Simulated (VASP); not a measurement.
Given:

```yaml
crystal:
  lattice:
    - [2.85070, 0.00000, 0.00000]
    - [0.00000, 2.85070, 0.00000]
    - [0.00000, 0.00000, 3.58161]
  atoms:
    - { symbol: Cu, position: [0.49451, 0.49531, 0.50347] }
    - { symbol: Au, position: [0.00549, 0.00469, 0.99653] }
```

These are PBE GGA, VASP's PBE PAW potentials (set 64) (plane waves; VASP 6.6.1) values and carry that method's errors. Run with 300 eV cut-off, 9×9×7 Γ-centred mesh, Fermi-Dirac smearing of 0.10 eV, potentials Cu Au.

At this cut-off the stress carries a Pulay error, which pulls relaxed volumes low.

### Question
Give the force on each atom (eV/Å).

### Answer

```
atom      Fx      Fy      Fz
----  ------  ------  ------
Cu1    0.125   0.107  -0.179
Au2   -0.125  -0.107   0.179
```

### Question
Give the stress tensor in GPa (positive for a compressed cell).

### Answer

```
 2.48   0.06  -0.10
 0.06   2.50  -0.09
-0.10  -0.09   4.19
```
The pressure is its mean diagonal, 3.06 GPa.

The structure comes from a computed database's CuAu entry; how it stands against other phases isn't given here. The cell was not relaxed at this level, atoms are displaced from their ideal sites.
